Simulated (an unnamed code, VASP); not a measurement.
# Cross-check of SnSeS between VASP and the unnamed code, part 2 of 3

One calculation is typed for both programs; each brings its own data sets. How far apart do they land? The cell is taken from a series of runs on this material, whose earlier steps may have relaxed, scaled, displaced or heated it; both programs get it as it stands.

VASP 6.6.1 and the unnamed code.

So far: The starting structure; VASP: zone-centre phonons, PBEsol, pair 1.

### Step 3. The unnamed code: zone-centre phonons, PBEsol, pair 1

Level of this step: the unnamed code beside VASP: Kohn-Sham DFT, plane waves, PBEsol (unnamed code).

The unnamed code runs on its PAW soft_1 files.

The same cell, functional and mesh now go to the unnamed code, which takes its cutoff from its data sets.

File input.yaml:

```yaml
crystal:
  lattice:
    - [3.7245322168, 0.0, 0.0]
    - [-1.8622661084, 3.1287733314, 0.0]
    - [0.0, 0.0, 30.0]
  atoms:
    - { symbol: Sn, position: [0.0003360462, 0.0006720925, 0.3339284408] }
    - { symbol: S, position: [0.3345772292, 0.6691544583, 0.3830110544] }
    - { symbol: Se, position: [0.6650867246, 0.3301734492, 0.2797271717] }
  periodic: [true, true, false]
kpoints:
  mp_grid: { grid: [9, 9, 1] }
hamiltonian:
  xc: pbesol
  pseudopotentials: { kind: paw, paw: { folder: soft_1 }, xc_functional: pbe }
scf:
  occupations: { method: fixed }
output:
  eigenvalues: true
phonons:
  method: dfpt
```

Run with:

```sh
> dft run input.yaml --threads 8 --pin off --max-ram 16384MiB --backend cpu --events-out ev --progress --plain --runs-dir out
```

Numbers of over 12 decimals in the logs are rounded to 6 here.

The program printed:

```text
zone centre: on kpoints.mp_grid the ground state, and the responses unless they are solved on pairs of k-points, stand on 25 of the mesh's 81 k-points, reduced under 2 symmetry operations, with k and −k counted as one. Each operation leaves every solved displacement unchanged or reverses it
Engine: dft, aarch64-unknown-linux-gnu
Pseudopotentials: kind: paw
Pseudopotential: Sn, paw, valence charge 14, recommended cutoff 420 eV (normal), soft_1/Sn.paw
Pseudopotential: S, paw, valence charge 6, recommended cutoff 420 eV (normal), soft_1/S.paw
Pseudopotential: Se, paw, valence charge 16, recommended cutoff 420 eV (normal), soft_1/Se.paw
Functional definition: PBEsol
  exchange = pbesol_x
  correlation = pbesol_c
Crystal: 3 atoms, lattice volume = 349.597 Å³
Basis set: ecut = 420 eV, 6813 PW (Γ), exchange–correlation on 50×50×432 points (8 copies of the dense FFT grid, shifted against one another)
Bands: 22, of which v1, the nominal top of the filled ones, is band 18 counted from 1 (17 counted from 0)
Symmetry: 2 space group operations
k-points: 25 of 81 (time reversal used)
Non-local potential: Sn, projectors of the file, l = 0: 2, l = 1: 2, l = 2: 2, l = 3: 1
Non-local potential: S, projectors of the file, l = 0: 2, l = 1: 2, l = 2: 1
Non-local potential: Se, projectors of the file, l = 0: 2, l = 1: 2, l = 2: 3, l = 3: 1
PAW form: soft (Blöchl's): semilocal exchange-correlation on the pseudo side does not see the compensation charge
PAW frozen core: Sn, regenerated for the run's functional, and the local potential with it (the file was generated under x = pbe(κ = 0.804, μ = 0.219515), c = pbe(β = 0.066725))
PAW frozen core: S, regenerated for the run's functional, and the local potential with it (the file was generated under x = pbe(κ = 0.804, μ = 0.219515), c = pbe(β = 0.066725))
PAW frozen core: Se, regenerated for the run's functional, and the local potential with it (the file was generated under x = pbe(κ = 0.804, μ = 0.219515), c = pbe(β = 0.066725))
PAW one-centre angular grid: Sn, 590 points (default); XC on 64 Gauss nodes
PAW one-centre angular grid: S, 110 points (default); XC on 64 Gauss nodes
PAW one-centre angular grid: Se, 590 points (default); XC on 64 Gauss nodes
Initial density: superposition of atomic densities (neutral atoms: chi_scale 0, normalization atom)
Initial wavefunctions: pseudopotential atomic-orbital guess
Functional: x = pbesol(κ = 0.804, μ = 0.123457), c = pbesol(β = 0.046)
SCF iter   1: F=—  HF=-12260.379380 eV  |F-HF|=—  |Δ(HF+E_count)|=         —  Δρ=1.54e-2  dr2=1.23e0  ethr=3.10e-3  ⟨swp⟩=7.9  Hψ=2962  notcnv=0  defer=45
preconditioner: auto → none  [insulator: Δε(μ)=0.948 eV  Ē_g=15.480 eV  n_scr=16 (ndim 8)  ℏωp=10.1 eV  f_vac=0.766  ε∞_Penn≈1.4]
SCF iter   2: F=—  HF=-12260.090109 eV  |F-HF|=—  |Δ(HF+E_count)|=   2.89e-1  Δρ=7.83e-3  dr2=6.36e-1  ethr=3.10e-3  ⟨swp⟩=4.9  Hψ=1465  notcnv=0  defer=45
SCF iter   3: F=—  HF=-12260.199902 eV  |F-HF|=—  |Δ(HF+E_count)|=   1.10e-1  Δρ=7.25e-3  dr2=1.87e0  ethr=1.77e-3  ⟨swp⟩=5.7  Hψ=1057  notcnv=0  defer=47  recentre
SCF iter   4: F=—  HF=-12260.006197 eV  |F-HF|=—  |Δ(HF+E_count)|=   1.94e-1  Δρ=3.79e-3  dr2=8.64e-2  ethr=1.77e-3  ⟨swp⟩=5.1  Hψ=1111  notcnv=0  defer=48
SCF iter   5: F=—  HF=-12259.998266 eV  |F-HF|=—  |Δ(HF+E_count)|=   7.93e-3  Δρ=1.63e-3  dr2=5.30e-3  ethr=2.40e-4  ⟨swp⟩=3.3  Hψ=783  notcnv=0  defer=51
SCF iter   6: F=—  HF=-12259.998371 eV  |F-HF|=—  |Δ(HF+E_count)|=   1.05e-4  Δρ=2.65e-4  dr2=3.90e-4  ethr=1.47e-5  ⟨swp⟩=5.0  Hψ=1345  notcnv=0  defer=50
SCF iter   7: F=—  HF=-12259.998267 eV  |F-HF|=—  |Δ(HF+E_count)|=   1.04e-4  Δρ=7.75e-5  dr2=6.80e-5  ethr=1.08e-6  ⟨swp⟩=2.8  Hψ=1122  notcnv=0  defer=50
SCF iter   8: F=—  HF=-12259.998261 eV  |F-HF|=—  |Δ(HF+E_count)|=   6.22e-6  Δρ=3.11e-5  dr2=7.98e-6  ethr=1.89e-7  ⟨swp⟩=3.3  Hψ=923  notcnv=0  defer=50
SCF iter   9: F=—  HF=-12259.998259 eV  |F-HF|=—  |Δ(HF+E_count)|=   1.71e-6  Δρ=8.94e-6  dr2=3.64e-7  ethr=2.22e-8  ⟨swp⟩=2.8  Hψ=1174  notcnv=0  defer=50
SCF iter  10: F=—  HF=-12259.998304 eV  |F-HF|=—  |Δ(HF+E_count)|=   4.52e-5  Δρ=2.49e-6  dr2=2.85e-8  ethr=1.01e-9  ⟨swp⟩=4.0  Hψ=1402  notcnv=0  defer=47
SCF iter  11: F=—  HF=-12259.998304 eV  |F-HF|=—  |Δ(HF+E_count)|=  1.27e-10  Δρ=5.01e-7  dr2=7.03e-10  ethr=7.92e-11  ⟨swp⟩=3.4  Hψ=1062  notcnv=0  defer=48
SCF iter  12: F=—  HF=-12259.998304 eV  |F-HF|=—  |Δ(HF+E_count)|=  2.47e-10  Δρ=1.50e-7  dr2=2.25e-10  ethr=1.00e-12  ⟨swp⟩=26.2  Hψ=6242  notcnv=0
SCF iter  13: F=-12259.998304 eV  HF=-12259.998304 eV  |F-HF|=6.55e-11  |Δ(HF+E_count)|=  2.55e-11  Δρ=5.30e-8  dr2=2.83e-11  ethr=1.00e-12  ⟨swp⟩=10.0  Hψ=3188  notcnv=0
SCF 1 converged in 13 iterations: F = -12259.998304 eV  dr2 = 2.83e-11
  greatest PAW one-centre occupation: 1.000 electrons in one spin orbital (limit 2), on the Se atom at site 2 (counted from 0), in its partial waves of l = 2
DFPT response loops at Γ: preconditioner auto → none (the input reference at scf.mixing.eps_inf says where Resta's filter doesn't serve); β = 0.50; Broyden in place of MSR1
SCF converged after 13 iterations
Free energy (F): -12259.998304 eV
Harris-Foulkes:  -12259.998304 eV  (|F-HF|=6.55e-11)
Internal energy: -12259.998304 eV  (E = F + TS)
E sigma→0 (E₀):  -12259.998304 eV
Fermi energy:    -5.880534 eV
--- Per-component energies (eV) ---
  E_band       = -979.827862
  E_kinetic    = 385.684699
  E_local      = -64894.338788  (includes V_loc(G=0)·N_el)
  E_nonlocal   = -170.863215
  E_hartree    = 32239.068407
  E_xc         = -296.705061
  E_vxc        = -252.683029  (∫ρ·V_xc dr)
  E_paw        = -6976.795732  (= ΣΔE_a)
  E_vpaw       = -525.763795  (= ΣTr[D̂ρ^β])
  E_aug_tail   = -0.000090  (compensation charges beyond the density's cutoff)
  E_ewald      = 27452.596235
  E_core_change = 1.355241  (= ΣΔE_core)
  E_smearing   = -0.000000  (= −TS)
  E_closure    = 0.000000  (closes the sum)
  Σ components = -12259.998304   (vs F -12259.998304, Δ=0.00e0)
--- Band table (eV; the first three rows and the last of 25) ---
  k-point 0: bands = [... 14 lower, -7.0360, -6.8838, -6.0640, -5.8805, -4.1396, -2.7025, -1.2742, -0.9605]
  k-point 1: bands = [... 14 lower, -7.4592, -7.3331, -6.7235, -6.1169, -3.6415, -2.1729, -1.1174, -0.9587]
  k-point 2: bands = [... 14 lower, -7.9227, -7.9210, -7.2617, -6.3017, -3.8838, -1.9259, -0.4159, -0.4158]
  k-point 24: bands = [... 14 lower, -9.5623, -8.5047, -7.5775, -6.7424, -3.7618, -1.2011, -0.3799, 0.3356]
--- Phonons (Γ-DFPT): 9 representative perturbations + reference, on 25 of 81 k-points (Σ response iterations 41) ---
  k mesh reduced under 2 symmetry operations, with k and −k counted as one. Each operation leaves every solved displacement unchanged or reverses it
  ASR residual: 1.001e-4 → 0.000e0 eV/Å²; symmetrization residual: 1.945e-5 eV/Å²
  ASR residual per site (eV/Å²): 1.00e-4 1.04e-5 2.07e-5
  Γ frequencies (cm⁻¹): 0.00 0.00 0.00 133.72 136.35 186.75 198.35 227.75 335.10
  non-analytic LO–TO correction: not included (Born effective charges unavailable; polar crystals: no LO–TO splitting at Γ)
```

Run time: 31 s. Hardware: 8 threads of Arm Neoverse V2, shared host; peak memory 1.4 GiB.

### Step 4. Side by side

Known differences besides the potentials themselves: fixed occupations in the unnamed code, narrow Gaussian smearing in VASP; the unnamed code cuts the interaction across the vacuum, VASP repeats the sheet without a dipole correction; the data sets hold 36 valence electrons in the unnamed code (on its PAW soft_1 files) and 26 in VASP; the cutoff is 420 eV in the unnamed code and 500 eV in VASP; the unnamed code makes its cores anew for this functional, VASP keeps those of its PBE data sets. Total energies have different zeros and are not compared.

Both answers:

| quantity | unnamed code | VASP | difference |
| --- | --- | --- | --- |
| optical mode 1 (cm⁻¹) | 133.7 | 134.0 | -0.23 % |
| optical mode 2 (cm⁻¹) | 136.3 | 136.6 | -0.22 % |
| optical mode 3 (cm⁻¹) | 186.8 | 185.4 | +0.75 % |
| optical mode 4 (cm⁻¹) | 198.3 | 197.0 | +0.66 % |
| optical mode 5 (cm⁻¹) | 227.8 | 228.3 | -0.23 % |
| optical mode 6 (cm⁻¹) | 335.1 | 335.5 | -0.11 % |

Modes are paired by rising frequency, not by their patterns, so a pair may set unlike modes beside each other; they are those without the splitting of longitudinal modes. Where the cell holds vacuum, a pressure given here is an average over it and none of the material.

### Step 5. VASP: zone-centre phonons, PBEsol, pair 2

Second derivatives magnify differences that forces hide, and they need a tight electronic threshold.

File INCAR:

```
SYSTEM = SnSeS
PREC = Accurate
ENCUT = 500
EDIFF = 1E-08
NELM = 120
ISMEAR = 0
SIGMA = 0.01
LREAL = .FALSE.
ALGO = Normal
GGA = PS
NBANDS = 19
LORBIT = 11
LWAVE = .FALSE.
LCHARG = .FALSE.
ISIF = 2
IBRION = 8
LASPH = .TRUE.
GGA_COMPAT = .FALSE.
EFERMI = MIDGAP
NELMDL = -8
KPAR = 2
```

File POSCAR:

```
SnSeS
1.0
    3.6872868947      0.0000000000      0.0000000000
   -1.8436434473      3.1932841218      0.0000000000
    0.0000000000      0.0000000000     30.0000000000
Sn S Se
1 1 1
Direct
    0.0000000000      0.0000000000      0.3339287605
    0.3333333333      0.6666666667      0.3827964251
    0.6666666667      0.3333333333      0.2799414813
```

File KPOINTS:

```
Automatic mesh
0
Gamma
9 9 1
0 0 0
```

The projector-augmented-wave data sets are Sn_d, S and Se (PBE family, release 64).

Run with:

```sh
> mpirun -np 2 vasp_std
```

The program printed:

```text
[banner, memory and clock lines left out]
running    2 mpi-ranks, on    1 nodes
[...]
[... a notice as in an earlier step ...]

 LDA part: xc-table for (Slater+PW92), standard interpolation
 POSCAR, INCAR and KPOINTS ok, starting setup
[...]
entering main loop
       N       E                     dE             d eps       ncg     rms          rms(c)
DAV:   1     0.181418443035E+03    0.18142E+03   -0.10462E+04   552   0.101E+03
DAV:   2     0.936909438429E+01   -0.17205E+03   -0.16591E+03   610   0.218E+02
DAV:   3    -0.132065303687E+02   -0.22576E+02   -0.22491E+02   580   0.933E+01
DAV:   4    -0.139037643928E+02   -0.69723E+00   -0.69605E+00   607   0.192E+01
[...]
DAV:  28    -0.135361790575E+02   -0.44709E-07    0.37693E-10   538   0.557E-05    0.273E-05
DAV:  29    -0.135361790902E+02   -0.32732E-07    0.33180E-10   460   0.481E-05    0.134E-05
DAV:  30    -0.135361790937E+02   -0.35016E-08    0.50444E-10   426   0.216E-05
   1 F= -.13536179E+02 E0= -.13536179E+02  d E =0.000000E+00
[...]
RMM:  10    -0.780533540705E-01    0.89757E-07    0.76192E-08  3433   0.627E-05    0.626E-06
RMM:  11    -0.780533864377E-01   -0.32367E-07   -0.19114E-08  3294   0.259E-05    0.233E-06
RMM:  12    -0.780533861393E-01    0.29842E-09   -0.14113E-08  3497   0.104E-05    0.106E-06
 first order change of Fermi-energy  -0.48187E+00
 force on displaced ion       3 direction 1 :  -3.529  -0.000   0.000
 Linear response progress:
  Degree of freedom:   6/  6
       N       E                     dE             d eps       ncg     rms          rms(c)
RMM:   1    -0.119306834608E+00   -0.11931E+00    0.54865E-02  1015   0.156E+00
RMM:   2    -0.117431611833E+00    0.18752E-02   -0.25153E-03   827   0.263E-01    0.110E-01
RMM:   3    -0.117171460293E+00    0.26015E-03   -0.33412E-04   891   0.101E-01    0.487E-02
RMM:   4    -0.117112823391E+00    0.58637E-04   -0.58780E-05   922   0.438E-02    0.281E-02
[...]
RMM:  16    -0.117095608208E+00   -0.76610E-08    0.11473E-07   948   0.440E-05    0.786E-06
RMM:  17    -0.117095629887E+00   -0.21679E-07    0.28673E-08   908   0.301E-05    0.366E-06
RMM:  18    -0.117095639737E+00   -0.98494E-08    0.76829E-09   907   0.214E-05    0.160E-06
 first order change of Fermi-energy  -0.15320E+01
 force on displaced ion       3 direction 3 :   0.000   0.000 -10.141
 Linear response finished
```

From OUTCAR (step 5):

```text
  Total        0.6810428      0.6810428      0.0245866      0.0000000      0.0000000     -0.0000000
  in kB        3.0890096      3.0890096      0.1115174      0.0000000      0.0000000     -0.0000000
  external PRESSURE =       2.0965122 kB  Pullay stress =       0.0000000 kB

 POSITION                                       TOTAL-FORCE (eV/Angst)
 -----------------------------------------------------------------------------------
      0.00000      0.00000     10.01786        -0.000000      0.000000      0.011161
     -0.00000      2.12886     11.48389         0.000000     -0.000000      0.008245
      1.84364      1.06443      8.39824         0.000000      0.000000     -0.019406
 -----------------------------------------------------------------------------------
    total drift:                               -0.000000      0.000000      0.001048

[... 2 further parts left out ...]
```

### Step 6. The unnamed code: zone-centre phonons, PBEsol, pair 2

The same cell, functional and mesh now go to the unnamed code, which takes its cutoff from its data sets.

The cell is taken from a series of runs on this material, whose earlier steps may have relaxed, scaled, displaced or heated it; both programs get it as it stands.

input.yaml, the sections that differ from step 3:

```yaml
crystal:
  lattice:
    - [3.6872868947, 0.0, 0.0]
    - [-1.8436434473, 3.1932841218, 0.0]
    - [0.0, 0.0, 30.0]
  atoms:
    - { symbol: Sn, position: [0.0, 0.0, 0.3339287605] }
    - { symbol: S, position: [0.3333333333, 0.6666666667, 0.3827964251] }
    - { symbol: Se, position: [0.6666666667, 0.3333333333, 0.2799414813] }
  periodic: [true, true, false]
# kpoints, hamiltonian, scf, output, phonons: as in step 3
```

Run with:

```sh
> dft run input.yaml --threads 8 --pin off --max-ram 16384MiB --backend cpu --events-out ev --progress --plain --runs-dir out
```

The program printed:

```text
[...]
Crystal: 3 atoms, lattice volume = 353.237 Å³
Basis set: ecut = 420 eV, 6905 PW (Γ), exchange–correlation on 50×50×432 points (8 copies of the dense FFT grid, shifted against one another)
Bands: 22, of which v1, the nominal top of the filled ones, is band 18 counted from 1 (17 counted from 0)
Symmetry: 6 space group operations
k-points: 25 of 81 (irreducible under 2 space group operations, time reversal used)
[...]
k-point 2: bands = [... 14 lower, -7.9911, -7.8274, -7.2192, -6.2305, -3.8743, -1.8754, -0.5451, -0.3669]
  k-point 24: bands = [... 14 lower, -9.5880, -8.4498, -7.5619, -6.7628, -3.8967, -1.2077, -0.4711, 0.1136]
[...]
ASR residual: 3.327e-4 → 0.000e0 eV/Å²; symmetrization residual: 1.652e-5 eV/Å²
  ASR residual per site (eV/Å²): 3.33e-4 4.33e-5 2.34e-4
  Γ frequencies (cm⁻¹): 0.00 0.00 0.00 134.60 134.60 191.14 191.14 225.79 331.61
[...]
[key lines of the parts left out:]
SCF converged after 12 iterations
Free energy (F): -12260.016373 eV
Fermi energy:    -6.038287 eV
```

The job ended after 23 s (8 threads of Arm Neoverse V2, shared host; peak memory 1.4 GiB).

### Step 7. Side by side

What differs besides the data sets and the points named for the pairs above, as far as they apply: the data sets hold 36 valence electrons in the unnamed code (on its PAW soft_1 files) and 26 in VASP. Total energies have different zeros and are not compared.

Both answers:

```
                  quantity  unnamed  VASP  difference
optical mode 1 to 2 (cm⁻¹)   134.6  135.0     -0.27 %
optical mode 3 to 4 (cm⁻¹)   191.1  189.9     +0.66 %
     optical mode 5 (cm⁻¹)   225.8  226.3     -0.23 %
     optical mode 6 (cm⁻¹)   331.6  332.0     -0.11 %
```

Modes are paired by rising frequency, not by their patterns, so a pair may set unlike modes beside each other; they are those without the splitting of longitudinal modes. Where the cell holds vacuum, a pressure given here is an average over it and none of the material.

### Step 8. The unnamed code: zone-centre phonons, PBEsol, pair 3

Second derivatives magnify differences that forces hide, and they need a tight electronic threshold.

The cell is taken from a series of runs on this material, whose earlier steps may have relaxed, scaled, displaced or heated it; both programs get it as it stands.

input.yaml, the sections that differ from step 6:

```yaml
crystal:
  lattice:
    - [3.6500415725, 0.0, 0.0]
    - [-1.8250207862, 3.225539517, 0.0]
    - [0.0, 0.0, 30.0]
  atoms:
    - { symbol: Sn, position: [-0.0002695352, -0.0005390704, 0.3339270371] }
    - { symbol: S, position: [0.3327220656, 0.6654441311, 0.3827986126] }
    - { symbol: Se, position: [0.6675474696, 0.3350949393, 0.2799410172] }
  periodic: [true, true, false]
# kpoints, hamiltonian, scf, output, phonons: as in step 6
```

The program printed:

```text
[...]
Crystal: 3 atoms, lattice volume = 353.201 Å³
Basis set: ecut = 420 eV, 6885 PW (Γ), exchange–correlation on 50×50×432 points (8 copies of the dense FFT grid, shifted against one another)
Bands: 22, of which v1, the nominal top of the filled ones, is band 18 counted from 1 (17 counted from 0)
Symmetry: 2 space group operations
k-points: 25 of 81 (time reversal used)
[...]
k-point 2: bands = [... 14 lower, -8.0369, -7.7318, -7.2033, -6.1492, -3.8274, -1.8061, -0.6041, -0.2822]
  k-point 24: bands = [... 14 lower, -9.6097, -8.4093, -7.5566, -6.7769, -3.9634, -1.2241, -0.5349, 0.0162]
[...]
ASR residual: 1.391e-4 → 0.000e0 eV/Å²; symmetrization residual: 2.136e-5 eV/Å²
  ASR residual per site (eV/Å²): 1.39e-4 1.03e-4 2.96e-5
  Γ frequencies (cm⁻¹): 0.00 0.00 0.00 133.73 135.41 186.77 195.17 225.79 331.69
[...]
[key lines of the parts left out:]
SCF converged after 13 iterations
Free energy (F): -12260.012091 eV
Fermi energy:    -5.971140 eV
```

It took 32 s on 8 threads of Arm Neoverse V2, shared host; peak memory 1.4 GiB.

(Continued in part 3 of 3.)

[Lines on the potential files, build, host, timing and source positions are cut from VASP's logs without a mark.]

[Logs are printed without paths, hosts, clocks, repeated set-up lines and the standing remarks that a program may print on its own settings, such as how far it seeks lower states.]

[Hosts, paths, dates, database ids (printed as entryN), source tags and the programs' standing remarks are cut or masked in the printed files.]

[VASP runs that did not converge can be left out without a line of their own.]
